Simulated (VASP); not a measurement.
Method: PBE GGA, VASP's PBE PAW potentials (set 64) (plane waves; VASP).

A VASP calculation is set up with these files.

File POSCAR:
```
SrSe
1
    0.0000000000     3.1818407880     3.1818407880
    3.1503374139     0.0315033741     3.1503374139
    3.1503374139     3.1503374139     0.0315033741
Sr Se
1 1
Direct
  0.0000000000   0.0000000000   0.0000000000
  0.5000000000   0.5000000000   0.5000000000
```

### KPOINTS
```
kpoints
0
Gamma
8 8 8
```

**INCAR**
```
LASPH=T   # aspherical one-centre terms
ENCUT=480   # plane-wave cut-off (eV)
SYSTEM=SrSe
ISMEAR=0   # Gaussian
LREAL=F
NELM=100
PREC=Accurate
NSW=30   # most ionic steps
ISIF=2
LCHARG=F
LMAXMIX=4
IBRION=2
LWAVE=F
ALGO=Normal   # blocked Davidson
EDIFF=1E-7
GGA=PE
EDIFFG=-0.01   # ionic stop
SIGMA=0.05
```

POTCAR, in this order: Sr_sv Se (PBE.64 set). Program: vasp_std.

The resulting files:

### OSZICAR
```
       N       E                     dE             d eps       ncg     rms          rms(c)
DAV:   1     0.701987621075E+02    0.70199E+02   -0.70861E+03  2288   0.112E+03
DAV:   2    -0.502967317285E+01   -0.75228E+02   -0.69983E+02  2780   0.204E+02
DAV:   3    -0.931748689942E+01   -0.42878E+01   -0.42585E+01  3068   0.456E+01
DAV:   4    -0.950898833856E+01   -0.19150E+00   -0.19134E+00  3520   0.886E+00
DAV:   5    -0.951182423886E+01   -0.28359E-02   -0.28354E-02  3064   0.109E+00    0.149E+01
DAV:   6    -0.926899077817E+01    0.24283E+00   -0.49855E-01  2812   0.374E+00    0.953E+00
DAV:   7    -0.927275590230E+01   -0.37651E-02   -0.33930E-01  3296   0.362E+00    0.196E+00
DAV:   8    -0.927007746853E+01    0.26784E-02   -0.49275E-02  2788   0.117E+00    0.409E-01
DAV:   9    -0.927028239217E+01   -0.20492E-03   -0.16713E-03  2936   0.306E-01    0.147E-01
DAV:  10    -0.927066544498E+01   -0.38305E-03   -0.33924E-04  2660   0.135E-01    0.195E-02
DAV:  11    -0.927069326035E+01   -0.27815E-04   -0.37601E-05  3292   0.391E-02    0.233E-02
DAV:  12    -0.927069647919E+01   -0.32188E-05   -0.61749E-06  2864   0.166E-02    0.861E-03
DAV:  13    -0.927069654076E+01   -0.61571E-07   -0.33885E-07  2916   0.395E-03
   1 F= -.92706965E+01 E0= -.92706965E+01  d E =-.927070E+01
```

### OUTCAR
```
------------------------ aborting loop because EDIFF is reached ----------------------------------------
  FORCE on cell =-STRESS in cart. coord.  units (eV):
  Direction    XX          YY          ZZ          XY          YZ          ZX
  --------------------------------------------------------------------------------------
  Total        0.0068238      0.0109924      0.0109924      0.0000000     -0.1655822      0.0000000
  in kB        0.1748559      0.2816722      0.2816722      0.0000000     -4.2429369      0.0000000
  external PRESSURE =       0.2460668 kB  Pullay stress =       0.0000000 kB
  volume of cell :       62.53
      direct lattice vectors                 reciprocal lattice vectors
     0.000000000  3.181840788  3.181840788    -0.158713158  0.157141741  0.157141741
     3.150337414  0.031503374  3.150337414     0.158713158 -0.160316321  0.160316321
     3.150337414  3.150337414  0.031503374     0.158713158  0.160316321 -0.160316321
 POSITION                                       TOTAL-FORCE (eV/Angst)
 -----------------------------------------------------------------------------------
      0.00000      0.00000      0.00000         0.000000      0.000000     -0.000000
      3.15034      3.18184      3.18184         0.000000     -0.000000      0.000000
 -----------------------------------------------------------------------------------
    total drift:                                0.000000     -0.000000     -0.000000
  FREE ENERGIE OF THE ION-ELECTRON SYSTEM (eV)
  ---------------------------------------------------
  free  energy   TOTEN  =        -9.2706965408 eV

  energy  without entropy=       -9.2706965408  energy(sigma->0) =       -9.27069654

 reached required accuracy - stopping structural energy minimisation
```
(Selected blocks of OUTCAR.)

The compound is SrSe in the rock salt structure. This cell was strained or had an atom moved on purpose.
